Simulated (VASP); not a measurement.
C3OH4, in a box:

```
C O H
1.0
    14.30880    0.00000    0.00000
     0.00000   14.80880    0.00000
     0.00000    0.00000   15.30880
C O H
3 1 4
Direct
  0.53885 0.49897 0.42919
  0.51406 0.47177 0.50949
  0.45265 0.52740 0.56447
  0.42730 0.50678 0.63828
  0.58437 0.45868 0.38738
  0.51381 0.56327 0.40290
  0.53807 0.40784 0.53736
  0.42944 0.59235 0.53376
```

Base run:

| Quantity | Value |
| --- | --- |
| Program | VASP 6.6.1 |
| Functional | PBEsol |
| Potentials or basis | VASP PAW PBE potentials, release 64 (C, O, H) |
| Cutoff | 400 eV |
| k mesh | 1 × 1 × 1 |
| Occupations | gaussian, width 0.01 eV |
| Spin | no spin polarisation |

Its results: gap between the frontier levels 2.85 eV; largest force 0.262 eV/Å.

Question: After a change of settings the same cell gave: gap between the frontier levels 2.79 eV; largest force 0.790 eV/Å. Which change was it?
A. functional from PBEsol to RPBE; dispersion from none to D3(BJ)
B. functional from PBEsol to LDA; potentials or basis from VASP PAW PBE potentials, release 64 (C, O, H) to VASP PAW LDA potentials, release 64 (C, O, H)
C. functional from PBEsol to RPBE

Answer: B.

Caveats: the standard files for N, O and F lose accuracy on very short bonds; the PAW data sets were made with another functional, which shifts forces and pressure a little (some runs).

Cost: 10 timed runs behind this (inputs of 8 atoms) needed 30 s to 8.7 min of wall time each (median 52 s), on 4 MPI ranks of Intel Xeon Platinum 8488C (Sapphire Rapids). Of these: LDA single point, 30 s; PBE single point, 50 s; RPBE+D3(BJ) single point, 52 s; PBE+D3(BJ) single point, 75 s. The times give a sense of scale, and aren't a controlled comparison. The hosts were shared with other jobs.
